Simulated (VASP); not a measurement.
Computed with PBEsol GGA, VASP's PBE PAW potentials (set 64) (plane waves; VASP).

VASP input:

### POSCAR
```
HgBr
1
   -2.3003993501     2.3003993501     5.6137898026
    2.3003993501    -2.3003993501     5.6137898026
    2.3003993501     2.3003993501    -5.6137898026
Hg Br
2 2
Direct
  0.8845362514   0.8845362514   0.0000000000
  0.1154637486   0.1154637486   0.0000000000
  0.6551010295   0.6551010295   0.0000000000
  0.3448989705   0.3448989705   0.0000000000
```

KPOINTS:
```
Automatic mesh
0
Gamma
8 8 8
0 0 0
```

INCAR:
```
# general
SYSTEM =HgBr
PREC   =Accurate
ENCUT  =400
LREAL  =.FALSE.
LASPH  =.TRUE.   # aspherical one-centre terms

# electronic loop
EDIFF  =1E-7
NELM   =100
ALGO   =Normal
LMAXMIX=6

# smearing
ISMEAR =-5

# functional
GGA    =PS   # PBEsol

# ions
ISIF   =2   # forces and stress, cell fixed

# output
LWAVE  =.FALSE.
LCHARG =.TRUE.
LORBIT =11   # lm-projected
NEDOS  =601

# other
LEFG   =.TRUE.
```

POTCAR, in this order: Hg Br (PBE.64 set). Program: vasp_std.

Output of the run:

OUTCAR:
```
 ion  position               nearest neighbor table
   1  0.885  0.885  0.000-   3 2.58   2 2.59   4 3.28   4 3.28   4 3.28   4 3.28
   2  0.115  0.115  0.000-   4 2.58   1 2.59   3 3.28   3 3.28   3 3.28   3 3.28
   3  0.655  0.655  0.000-   1 2.58   2 3.28   2 3.28   2 3.28   2 3.28
   4  0.345  0.345  0.000-   2 2.58   1 3.28   1 3.28   1 3.28   1 3.28
  LATTYP: Found a body centered tetragonal cell.
 ALAT       =     4.6007987002
 C/A-ratio  =     2.4403544551
 Subroutine PRICEL returns:
 Original cell was already a primitive cell.
 Subroutine GETGRP returns: Found 16 space group operations
The static configuration has the point symmetry D_4h.
The dynamic configuration has the point symmetry D_4h.
 Subroutine INISYM returns: Found 16 space group operations
 Subroutine IBZKPT returns following result:
 Found     59 irreducible k-points:

 Following reciprocal coordinates:
            Coordinates               Weight
  0.000000  0.000000  0.000000      1.000000
  0.125000  0.000000 -0.000000      8.000000
  0.250000  0.000000 -0.000000      8.000000
  0.375000 -0.000000  0.000000      8.000000
  0.500000  0.000000 -0.000000      4.000000
  0.125000  0.125000 -0.000000      8.000000
  0.250000  0.125000 -0.000000     16.000000
  0.375000  0.125000  0.000000     16.000000
  0.500000  0.125000 -0.000000     16.000000
 -0.375000  0.125000  0.000000     16.000000
 -0.250000  0.125000  0.000000     16.000000
 -0.125000  0.125000  0.000000      4.000000
  0.250000  0.250000 -0.000000      8.000000
  0.375000  0.250000 -0.000000     16.000000
  0.500000  0.250000 -0.000000     16.000000
 -0.375000  0.250000 -0.000000     16.000000
 -0.250000  0.250000  0.000000      4.000000
  0.375000  0.375000  0.000000      8.000000
  0.500000  0.375000 -0.000000     16.000000
 -0.375000  0.375000  0.000000      4.000000
  0.500000  0.500000 -0.000000      2.000000
  0.125000  0.125000  0.125000      8.000000
  0.250000  0.125000  0.125000     16.000000
  0.375000  0.125000  0.125000      8.000000
 -0.125000  0.125000  0.125000      4.000000
  0.250000  0.250000  0.125000      8.000000
  0.375000  0.250000  0.125000     16.000000
  0.500000  0.250000  0.125000      8.000000
 -0.250000  0.250000  0.125000      8.000000
 -0.125000  0.250000  0.125000      8.000000
  0.375000  0.375000  0.125000      4.000000
 -0.375000  0.375000  0.125000      8.000000
 -0.250000  0.375000  0.125000     16.000000
 -0.125000  0.375000  0.125000      8.000000
  0.500000  0.500000  0.125000      4.000000
 -0.375000  0.500000  0.125000     16.000000
 -0.250000  0.500000  0.125000     16.000000
 -0.125000  0.500000  0.125000      8.000000
 -0.375000 -0.375000  0.125000      8.000000
 -0.250000 -0.375000  0.125000     16.000000
   k-points           NKPTS =     59   k-points in BZ     NKDIM =     59   number of bands    NBANDS=     23
   number of dos      NEDOS =    601   number of ions     NIONS =      4
   total plane-waves  NPLWV =  74088
   dimension x,y,z NGX =    42 NGY =   42 NGZ =   42
   dimension x,y,z NGXF=    84 NGYF=   84 NGZF=   84
   ions per type =               2   2
   PREC   = accura    normal or accurate (medium, high low for compatibility)
   ISTART =      0    job   : 0-new  1-cont  2-samecut
   ICHARG =      2    charge: 1-file 2-atom 10-const
   ISPIN  =      1    spin polarized calculation?
   LNONCOLLINEAR =      F non collinear calculations
   LSORBIT =      F    spin-orbit coupling
   INIWAV =      1    electr: 0-lowe 1-rand  2-diag
   ENCUT  =  400.0 eV  29.40 Ry    5.42 a.u.  10.58 10.58 10.58*2*pi/ulx,y,z
   NELM   =    100;   NELMIN=  2; NELMDL= -5     # of ELM steps
   EDIFF  = 0.1E-06   stopping-criterion for ELM
...
```

### OSZICAR
```
       N       E                     dE             d eps       ncg     rms          rms(c)
DAV:   1     0.238140926952E+03    0.23814E+03   -0.15444E+04  2714   0.120E+03
DAV:   2     0.652226342779E+01   -0.23162E+03   -0.22722E+03  3135   0.305E+02
DAV:   3    -0.689935054763E+01   -0.13422E+02   -0.13382E+02  3211   0.728E+01
DAV:   4    -0.700795280349E+01   -0.10860E+00   -0.10855E+00  3043   0.688E+00
DAV:   5    -0.700882558152E+01   -0.87278E-03   -0.87274E-03  3267   0.591E-01    0.920E+00
DAV:   6    -0.641772667585E+01    0.59110E+00   -0.13051E+00  3634   0.138E+01    0.687E+00
DAV:   7    -0.639426691905E+01    0.23460E-01   -0.58631E-01  2959   0.465E+00    0.303E+00
DAV:   8    -0.639008064856E+01    0.41863E-02   -0.10547E-01  2954   0.337E+00    0.460E-01
DAV:   9    -0.638746645137E+01    0.26142E-02   -0.15629E-02  3233   0.145E+00    0.131E-01
DAV:  10    -0.638753420855E+01   -0.67757E-04   -0.11788E-03  3113   0.263E-01    0.658E-02
DAV:  11    -0.638754832381E+01   -0.14115E-04   -0.24277E-04  3253   0.138E-01    0.434E-02
DAV:  12    -0.638754550825E+01    0.28156E-05   -0.52686E-05  3139   0.531E-02    0.921E-03
DAV:  13    -0.638754560018E+01   -0.91924E-07   -0.32552E-06  3120   0.114E-02    0.343E-03
DAV:  14    -0.638754540571E+01    0.19447E-06   -0.95818E-07  3211   0.105E-02    0.185E-03
DAV:  15    -0.638754543864E+01   -0.32935E-07   -0.10322E-07  1805   0.272E-03
   1 F= -.63875454E+01 E0= -.63875454E+01  d E =0.000000E+00
```

### OUTCAR
```
------------------------ aborting loop because EDIFF is reached ----------------------------------------
  FORCE on cell =-STRESS in cart. coord.  units (eV):
  Direction    XX          YY          ZZ          XY          YZ          ZX
  --------------------------------------------------------------------------------------
  Total       -0.0081679     -0.0081679     -0.0189019      0.0000000      0.0000000      0.0000000
  in kB       -0.1101288     -0.1101288     -0.2548546      0.0000000      0.0000000      0.0000000
  external PRESSURE =      -0.1583708 kB  Pullay stress =       0.0000000 kB
  volume of cell :      118.83
      direct lattice vectors                 reciprocal lattice vectors
    -2.300399350  2.300399350  5.613789803     0.000000000  0.217353565  0.089066391
     2.300399350 -2.300399350  5.613789803     0.217353565  0.000000000  0.089066391
     2.300399350  2.300399350 -5.613789803     0.217353565  0.217353565  0.000000000
 POSITION                                       TOTAL-FORCE (eV/Angst)
 -----------------------------------------------------------------------------------
      0.00000      0.00000      9.93120         0.000000      0.000000      0.006366
      0.00000      0.00000      1.29638        -0.000000     -0.000000     -0.006366
      0.00000      0.00000      7.35520         0.000000      0.000000     -0.015480
      0.00000      0.00000      3.87238        -0.000000     -0.000000      0.015480
 -----------------------------------------------------------------------------------
    total drift:                                0.000000      0.000000     -0.000000
  FREE ENERGIE OF THE ION-ELECTRON SYSTEM (eV)
  ---------------------------------------------------
  free  energy   TOTEN  =        -6.3875454386 eV

  energy  without entropy=       -6.3875454386  energy(sigma->0) =       -6.38754544

 total charge

# of ion       s       p       d       tot
------------------------------------------
    1        0.803   0.258   9.368  10.429
    2        0.803   0.258   9.368  10.429
    3        1.613   3.176   0.018   4.807
    4        1.613   3.176   0.018   4.807
--------------------------------------------------
tot          4.832   6.867  18.772  30.472
```
(Selected blocks of OUTCAR.)

File OUTCAR:
```
 val. band max:        0.2209004938   @ k =   0.5000   0.0000  -0.0000

 cond. band min:       2.0990147968   @ k =  -0.2500  -0.2500   0.2500


 Fermi energy:         0.2538512154

 k-point     1 :       0.0000    0.0000    0.0000
  band No.  band energies     occupation
      1     -14.0765      2.00000
      2     -13.4784      2.00000
      3      -6.8256      2.00000
      4      -5.6651      2.00000
      5      -5.6651      2.00000
      6      -5.0906      2.00000
      7      -5.0687      2.00000
      8      -4.9404      2.00000
      9      -4.8746      2.00000
     10      -4.8746      2.00000
     11      -4.8365      2.00000
     12      -4.5425      2.00000
     13      -2.9165      2.00000
     14      -2.7472      2.00000
     15      -2.7040      2.00000
     16      -1.5636      2.00000
     17      -1.5636      2.00000
     18      -1.0819      2.00000
     19      -1.0819      2.00000
     20       3.1601      0.00000
     21       6.0748      0.00000
     22       6.0748      0.00000
     23       6.9319      0.00000

 k-point     2 :       0.1250    0.0000   -0.0000
  band No.  band energies     occupation
      1     -14.0481      2.00000
      2     -13.4921      2.00000
      3      -6.8109      2.00000
      4      -5.6880      2.00000
      5      -5.6756      2.00000
      6      -5.0933      2.00000
      7      -5.0876      2.00000
      8      -4.9514      2.00000
      9      -4.9297      2.00000
     10      -4.8490      2.00000
     11      -4.7830      2.00000
     12      -4.6251      2.00000
     13      -3.1786      2.00000
     14      -3.0578      2.00000
     15      -2.3859      2.00000
     16      -1.5054      2.00000
     17      -1.3737      2.00000
     18      -1.0113      2.00000
     19      -0.7509      2.00000
     20       3.0927      0.00000
     21       5.2303      0.00000
     22       5.8797      0.00000
     23       7.1139      0.00000

 k-point     3 :       0.2500    0.0000   -0.0000
...
```

Without a dispersion term in the relaxation, distances and binding between the weakly bound layers, chains or molecules are unreliable, and so is what depends on them. Unless said otherwise, spin-orbit coupling is left out, though it shifts the bands of the heavy elements here.

The structure comes from a computed database's HgBr entry (I4/mmm); how it stands against other phases isn't given here. It was relaxed first, which changed the volume by -6 %.
